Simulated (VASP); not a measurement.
# FeF3 (Pm-3m) in VASP: single point with PBEsol+U

Aim: the single point of FeF3 with PBEsol+U.

Program: VASP 6.6.1. These are calculated values, not measurements. Logs are shortened: lines on timing, memory, paths and dates and some standing lists are left out, and cuts for length are marked.

## (1) The cell of the first run

Symmetry: Pm-3m, No. 221, cubic system. Conventional cell: a = 3.933 Å, b = 3.933 Å, c = 3.933 Å, α = 90.00°, β = 90.00°, γ = 90.00°. Fe (site symmetry m-3m) has 6 F at 1.97 Å within 2.6 Å. F (site symmetry 4/mmm) has 2 Fe at 1.97 Å within 2.6 Å.

## (2) Single point, PBEsol+U, collinear spin, ferromagnetic start

Contents of POSCAR:

```
FeF3
1.0
    3.9332889200      0.0000000000      0.0000000000
    0.0000000000      3.9332889200      0.0000000000
    0.0000000000      0.0000000000      3.9332889200
Fe F
1 3
Direct
    0.0000000000      0.0000000000      0.0000000000
    0.5000000000      0.0000000000      0.0000000000
    0.0000000000      0.5000000000      0.0000000000
    0.0000000000      0.0000000000      0.5000000000
```

Contents of INCAR.step1:

```
ALGO = Normal
EDIFF = 1E-6
ENCUT = 520
GGA = PS
GGA_COMPAT = False
ISIF = 2
ISMEAR = 0
ISPIN = 2
LASPH = True
LCHARG = True
LDAU = True
LDAUJ = 0 0
LDAUL = 2 -1
LDAUPRINT = 1
LDAUTYPE = 2
LDAUU = 6.35 0
LMAXMIX = 4
LORBIT = 11
LREAL = False
LWAVE = False
MAGMOM = 5 0 0 0
NBANDS = 26
NEDOS = 2001
NELM = 200
PREC = Accurate
SIGMA = 0.0554
```

Contents of KPOINTS.step1:

```
k-points
0
Gamma
  6 6 6
```

Contents of INCAR.step2:

```
ALGO = Normal
EDIFF = 1E-6
ENCUT = 520
GGA = PS
GGA_COMPAT = False
ICHARG = 11
ISIF = 2
ISMEAR = -5
ISPIN = 2
LASPH = True
LCHARG = False
LDAU = True
LDAUJ = 0 0
LDAUL = 2 -1
LDAUPRINT = 1
LDAUTYPE = 2
LDAUU = 6.35 0
LMAXMIX = 4
LORBIT = 10
LREAL = False
LWAVE = False
MAGMOM = 5 0 0 0
NBANDS = 26
NEDOS = 1001
NELM = 200
PREC = Accurate
SIGMA = 0.0554
```

Contents of KPOINTS.step2:

```
k-points
0
Gamma
  9 9 9
```

Potentials or basis: VASP PAW PBE potentials, release 64 (Fe, F).

Started as:

```
$ cat potpaw_PBE.64/Fe/POTCAR potpaw_PBE.64/F/POTCAR > POTCAR
$ cp INCAR.step1 INCAR
$ cp KPOINTS.step1 KPOINTS
$ mpirun -np 1 vasp_std > vasp.out
$ cp INCAR.step2 INCAR
$ cp KPOINTS.step2 KPOINTS
$ mpirun -np 1 vasp_std > vasp.out
```

OUTCAR:

```text
EDIFF = 1E-6
   ENCUT = 520
   GGA = PS
   ICHARG = 11
   ISIF = 2
   ISMEAR = -5
   ISPIN = 2
   LASPH = True
   LORBIT = 10
   LREAL = False
   NELM = 200
   PREC = Accurate

 ion  position               nearest neighbor table
   1  0.000  0.000  0.000-   2 1.97   3 1.97   4 1.97   4 1.97   3 1.97   2 1.97
   2  0.500  0.000  0.000-   1 1.97   1 1.97
   3  0.000  0.500  0.000-   1 1.97   1 1.97
   4  0.000  0.000  0.500-   1 1.97   1 1.97

  LATTYP: Found a simple cubic cell.
 ALAT       =     3.9332889200

  Lattice vectors:

 A1 = (   3.9332889200,   0.0000000000,   0.0000000000)
 A2 = (   0.0000000000,   3.9332889200,   0.0000000000)
 A3 = (   0.0000000000,   0.0000000000,   3.9332889200)

Analysis of symmetry for initial positions (statically):
=====================================================================
 Subroutine PRICEL returns:
 Original cell was already a primitive cell.

 Routine SETGRP: Setting up the symmetry group for a
 simple cubic supercell.

 Subroutine GETGRP returns: Found 48 space group operations
 (whereof 48 operations were pure point group operations)
 out of a pool of 48 trial point group operations.

The static configuration has the point symmetry O_h .

Analysis of symmetry for dynamics (positions and initial velocities):
=====================================================================
 Subroutine PRICEL returns:
 Original cell was already a primitive cell.

 Routine SETGRP: Setting up the symmetry group for a
 simple cubic supercell.

 Subroutine GETGRP returns: Found 48 space group operations
 (whereof 48 operations were pure point group operations)
 out of a pool of 48 trial point group operations.

The dynamic configuration has the point symmetry O_h .

Analysis of structural, dynamic, and magnetic symmetry:
=====================================================================
 Subroutine PRICEL returns:
 Original cell was already a primitive cell.

 Routine SETGRP: Setting up the symmetry group for a
 simple cubic supercell.

 Subroutine GETGRP returns: Found 48 space group operations
 (whereof 48 operations were pure point group operations)
 out of a pool of 48 trial point group operations.

The overall configuration has the point symmetry O_h .

 Subroutine INISYM returns: Found 48 space group operations
 (whereof 48 operations are pure point group operations),
 and found     1 'primitive' translations

----------------------------------------------------------------------------------------

                                     Primitive cell

  volume of cell :      60.8510

  direct lattice vectors                    reciprocal lattice vectors
     3.933288920  0.000000000  0.000000000     0.254240159  0.000000000  0.000000000
     0.000000000  3.933288920  0.000000000     0.000000000  0.254240159  0.000000000
     0.000000000  0.000000000  3.933288920     0.000000000  0.000000000  0.254240159

  length of vectors
     3.933288920  3.933288920  3.933288920     0.254240159  0.254240159  0.254240159

  position of ions in fractional coordinates (direct lattice)
     0.000000000  0.000000000  0.000000000
     0.500000000  0.000000000  0.000000000
     0.000000000  0.500000000  0.000000000
     0.000000000  0.000000000  0.500000000

  ion indices of the primitive-cell ions
   primitive index   ion index
                 1           1
                 2           2
                 3           3
                 4           4

----------------------------------------------------------------------------------------

 KPOINTS: k-points

Automatic generation of k-mesh.
 Grid dimensions read from file:
 generate k-points for:    9    9    9

 Generating k-lattice:

  Cartesian coordinates                     Fractional coordinates (reciprocal lattice)
     0.028248907  0.000000000  0.000000000     0.111111111  0.000000000  0.000000000
     0.000000000  0.028248907  0.000000000     0.000000000  0.111111111  0.000000000
     0.000000000  0.000000000  0.028248907     0.000000000  0.000000000  0.111111111

  Length of vectors
     0.028248907  0.028248907  0.028248907

  Shift w.r.t. Gamma in fractional coordinates (k-lattice)
     0.000000000  0.000000000  0.000000000

 TETIRR: Found    353 inequivalent tetrahedra from     4374

 Subroutine IBZKPT returns following result:
 ===========================================

 Found     35 irreducible k-points:

 Following reciprocal coordinates:
            Coordinates               Weight
  0.000000  0.000000  0.000000      1.000000
  0.111111  0.000000  0.000000      6.000000
  0.222222  0.000000  0.000000      6.000000
  0.333333  0.000000  0.000000      6.000000
  0.444444  0.000000  0.000000      6.000000
  0.111111  0.111111  0.000000     12.000000
[... 16 lines left out ...]
  0.333333  0.333333  0.111111     24.000000
  0.444444  0.333333  0.111111     48.000000
 [... further k-points ...]
   k-points           NKPTS =     35   k-points in BZ     NKDIM =     35   number of bands    NBANDS=     26
   number of dos      NEDOS =   1001   number of ions     NIONS =      4
   total plane-waves  NPLWV =  27000
   dimension x,y,z NGX =    30 NGY =   30 NGZ =   30
   dimension x,y,z NGXF=    60 NGYF=   60 NGZF=   60
   ions per type =               1   3
   NGX,Y,Z   is equivalent  to a cutoff of  12.68, 12.68, 12.68 a.u.
   NGXF,Y,Z  is equivalent  to a cutoff of  25.36, 25.36, 25.36 a.u.
 SYSTEM =  unknown system
   PREC   = accura    normal or accurate (medium, high low for compatibility)
   ISTART =      0    job   : 0-new  1-cont  2-samecut
   ICHARG =     11    charge: 1-file 2-atom 10-const
   ISPIN  =      2    spin polarized calculation?
   LNONCOLLINEAR =      F non collinear calculations
   LSORBIT =      F    spin-orbit coupling
   LASPH  =      T    aspherical Exc in radial PAW
   ENCUT  =  520.0 eV  38.22 Ry    6.18 a.u.   7.31  7.31  7.31*2*pi/ulx,y,z
   NELM   =    200;   NELMIN=  2; NELMDL=  0     # of ELM steps
   EDIFF  = 0.1E-05   stopping-criterion for ELM
   LREAL  =      F    real-space projection
   EDIFFG = 0.1E-04   stopping-criterion for IOM
   NSW    =      0    number of steps for IOM
   IBRION =     -1    ionic relax: 0-MD 1-quasi-New 2-CG
   NFREE  =      0    steps in history (QN), initial steepest desc. (CG)
   ISIF   =      2    stress and relaxation
   ISYM   =      2    0-nonsym 1-usesym 2-fastsym
   POTIM  = 0.5000    time-step for ionic-motion
   TEBEG  =    0.0;   TEEND  =   0.0 temperature during run
   PSTRESS=    0.0 pullay stress
   NELECT =      29.0000    total number of electrons
   NUPDOWN=      -1.0000    fix difference up-down
   EMIN   =  10.00;   EMAX   =-10.00  energy-range for DOS
   EFERMI =   0.00;   METHOD = LEGACY
   ISMEAR =    -5;   SIGMA  =   0.06  broadening in eV -4-tet -1-fermi 0-gaus
   EFERMI_NEDOS =   21; number of points for ismear=-14 and -15
   IALGO  =     38    algorithm
   IMIX   =      4    mixing-type and parameters
     AMIX     =   0.40;   BMIX     =  1.00
     AMIX_MAG =   1.60;   BMIX_MAG =  1.00
  volume/ion in A,a.u.               =      15.21       102.66
  Fermi-wavevector in a.u.,A,eV,Ry     =   1.278748  2.416483 22.248200  1.635197
  Thomas-Fermi vector in A             =   2.411273
   LORBIT       =     10    0 simple, 1 ext, 2 COOP (PROOUT), +10 PAW based schemes
 LDA+U is selected, type is set to LDAUTYPE =  2
   angular momentum for each species LDAUL =     2   -1
   U (eV)           for each species LDAUU =   6.3  0.0
   J (eV)           for each species LDAUJ =   0.0  0.0
   GGA     = PS    functional components
   LHFCALC =     F    Hartree Fock is set to
   AEXX    =    0.0000 exact exchange contribution
   IVDW    =     0    specifies the selected vdW correction
   LEPSILON=     F    determine dielectric tensor
   LRPA    =     F    only Hartree local field effects (RPA)
 spin polarized calculation
 Fermi weights with tetrahedron method with Bloechl corrections
  energy-cutoff  :      520.00
  volume of cell :       60.85
 maximum number of plane-waves:      1662
 NGX is ok and might be reduce to    30

atom =   1  type =  1  l = 2

 onsite density matrix

spin component  1

  0.9911  0.0000  0.0000  0.0000  0.0000
  0.0000  0.9911  0.0000 -0.0000 -0.0000
  0.0000  0.0000  1.0818 -0.0000 -0.0000
  0.0000 -0.0000 -0.0000  0.9911 -0.0000
  0.0000 -0.0000 -0.0000 -0.0000  1.0818

spin component  2

  0.0637 -0.0000 -0.0000  0.0000 -0.0000
 -0.0000  0.0637 -0.0000  0.0000  0.0000
 -0.0000 -0.0000  0.1763  0.0000 -0.0000
  0.0000  0.0000  0.0000  0.0637  0.0000
 -0.0000  0.0000 -0.0000  0.0000  0.1763

 occupancies and eigenvectors

  o =  0.0637  v =  0.0000  0.0000  0.0000  0.0000  0.0000  1.0000  0.0000  0.0000  0.0000  0.0000      0.0000  0.0000  0.0000  0.0000  0.0000  0.0000  0.0000  0.0000  0.0000  0.0000
  o =  0.0637  v =  0.0000  0.0000  0.0000  0.0000  0.0000  0.0000 -0.9991  0.0000 -0.0428  0.0000      0.0000  0.0000  0.0000  0.0000  0.0000  0.0000  0.0000  0.0000  0.0000  0.0000
  o =  0.0637  v =  0.0000  0.0000  0.0000  0.0000  0.0000  0.0000  0.0428 -0.0000 -0.9991  0.0000      0.0000  0.0000  0.0000  0.0000  0.0000  0.0000  0.0000  0.0000  0.0000  0.0000
  o =  0.1763  v =  0.0000  0.0000  0.0000  0.0000  0.0000  0.0000 -0.0000  1.0000  0.0000  0.0000      0.0000  0.0000  0.0000  0.0000  0.0000  0.0000  0.0000  0.0000  0.0000  0.0000
  o =  0.1763  v =  0.0000  0.0000  0.0000  0.0000  0.0000  0.0000 -0.0000  0.0000 -0.0000 -1.0000      0.0000  0.0000  0.0000  0.0000  0.0000  0.0000  0.0000  0.0000  0.0000  0.0000
  o =  0.9911  v =  1.0000  0.0000  0.0000  0.0000  0.0000  0.0000  0.0000  0.0000  0.0000  0.0000      0.0000  0.0000  0.0000  0.0000  0.0000  0.0000  0.0000  0.0000  0.0000  0.0000
  o =  0.9911  v =  0.0000  0.0086 -0.0000  1.0000 -0.0000  0.0000  0.0000  0.0000  0.0000  0.0000      0.0000  0.0000  0.0000  0.0000  0.0000  0.0000  0.0000  0.0000  0.0000  0.0000
  o =  0.9911  v =  0.0000  1.0000 -0.0000 -0.0086  0.0000  0.0000  0.0000  0.0000  0.0000  0.0000      0.0000  0.0000  0.0000  0.0000  0.0000  0.0000  0.0000  0.0000  0.0000  0.0000
  o =  1.0818  v =  0.0000  0.0000  1.0000  0.0000  0.0000  0.0000  0.0000  0.0000  0.0000  0.0000      0.0000  0.0000  0.0000  0.0000  0.0000  0.0000  0.0000  0.0000  0.0000  0.0000
  o =  1.0818  v =  0.0000  0.0000  0.0000 -0.0000 -1.0000  0.0000  0.0000  0.0000  0.0000  0.0000      0.0000  0.0000  0.0000  0.0000  0.0000  0.0000  0.0000  0.0000  0.0000  0.0000

 number of electron      28.9999976 magnetization       4.9999999

 Free energy of the ion-electron system (eV)
  ---------------------------------------------------
  ext. energy  EPLUGINS =         0.00000000
  ---------------------------------------------------
  free energy    TOTEN  =       -21.29671446 eV

  energy without entropy =      -21.29671446  energy(sigma->0) =      -21.29671446

 E-fermi :  -3.4434     XC(G=0):  -8.4744

 val. band max:       -3.4626117493   @ k =   0.4444   0.4444   0.4444
 cond. band min:      -0.1289884321   @ k =   0.0000   0.0000   0.0000
 fundamental gap:      3.3336233172
 Fermi energy:        -3.4433507967

 spin component 1

 k-point     1 :       0.0000    0.0000    0.0000
  band No.  band energies     occupation
      1     -24.1904      1.00000
      2     -23.6979      1.00000
      3     -23.6979      1.00000
      4     -10.4614      1.00000
      5     -10.4614      1.00000
      6     -10.4614      1.00000
[... 1385 lines left out ...]
     25      15.3431      0.00000
     26      17.7123      0.00000

 [... further k-points ...]

------------------------ aborting loop because EDIFF is reached ----------------------------------------

  FORCE on cell =-STRESS in cart. coord.  units (eV):
  Direction    XX          YY          ZZ          XY          YZ          ZX
  --------------------------------------------------------------------------------------
  -------------------------------------------------------------------------------------
  Total       -3.0549256     -3.0549256     -3.0549256      0.0000000      0.0000000      0.0000000
  in kB      -80.4347414    -80.4347414    -80.4347414      0.0000000      0.0000000      0.0000000
  external PRESSURE =     -80.4347414 kB  Pullay stress =       0.0000000 kB

 VOLUME and BASIS-vectors are now :
 -----------------------------------------------------------------------------
  energy-cutoff  :      520.00
  volume of cell :       60.85
      direct lattice vectors                 reciprocal lattice vectors
     3.933288920  0.000000000  0.000000000     0.254240159  0.000000000  0.000000000
     0.000000000  3.933288920  0.000000000     0.000000000  0.254240159  0.000000000
     0.000000000  0.000000000  3.933288920     0.000000000  0.000000000  0.254240159

 POSITION                                       TOTAL-FORCE (eV/Angst)
 -----------------------------------------------------------------------------------
      0.00000      0.00000      0.00000         0.000000      0.000000      0.000000
      1.96664      0.00000      0.00000         0.000000      0.000000      0.000000
      0.00000      1.96664      0.00000         0.000000      0.000000      0.000000
      0.00000      0.00000      1.96664         0.000000      0.000000      0.000000
 -----------------------------------------------------------------------------------
    total drift:                                0.000000      0.000000      0.000000

  FREE ENERGIE OF THE ION-ELECTRON SYSTEM (eV)
  ---------------------------------------------------
  free  energy   TOTEN  =       -21.2967144559 eV

  energy  without entropy=      -21.2967144559  energy(sigma->0) =      -21.29671446

 total charge

# of ion       s       p       d       tot
------------------------------------------
    1        0.326   0.482   5.653   6.461
    2        1.730   4.358   0.000   6.088
    3        1.730   4.358   0.000   6.088
    4        1.730   4.358   0.000   6.088
--------------------------------------------------
tot          5.515  13.557   5.653  24.725

 magnetization (x)

# of ion       s       p       d       tot
------------------------------------------
    1        0.024   0.031   4.582   4.637
    2        0.004   0.118   0.000   0.123
    3        0.004   0.118   0.000   0.123
    4        0.004   0.118   0.000   0.123
--------------------------------------------------
tot          0.037   0.386   4.582   5.005
```

Wall time 2.1 min (1 thread of Intel Xeon 8481C, shared host); peak memory 0.23 GiB.

Results:

```yaml
Net_moment: 5.00 μB per cell
Site_moments: Fe +4.64; F +0.12 μB
Valence_electrons_inside_the_program's_atomic_spheres: Fe 6.46; F 6.09
```

Levels at points of the mesh, in eV from the valence-band top:
Spin up:
```csv
k point,band 15,band 16,band 17,band 18,band 19,band 20
"(0.00, 0.00, 0.00)",-0.81,-0.81,-0.81,6.56,11.89,16.35
```
Spin down:
```csv
k point,band 8,band 9,band 10,band 11,band 12,band 13,band 14,band 15,band 16,band 17
"(0.00, 0.00, 0.00)",-0.60,-0.60,-0.60,-0.60,-0.60,3.33,3.33,3.36,3.36,3.36
```

Eigenvalues of the final occupation matrices:
```
    site  spin  trace               eigenvalues
site 1 d     1   5.14  0.99 0.99 0.99 1.08 1.08
site 1 d     2   0.54  0.06 0.06 0.06 0.18 0.18
```

Caveat: the PAW data sets were made with another functional, which shifts forces and pressure a little; a cell with one magnetic atom can't hold antiferromagnetic order, which such compounds often take. The state reached can hang on the start; a lower one may exist.
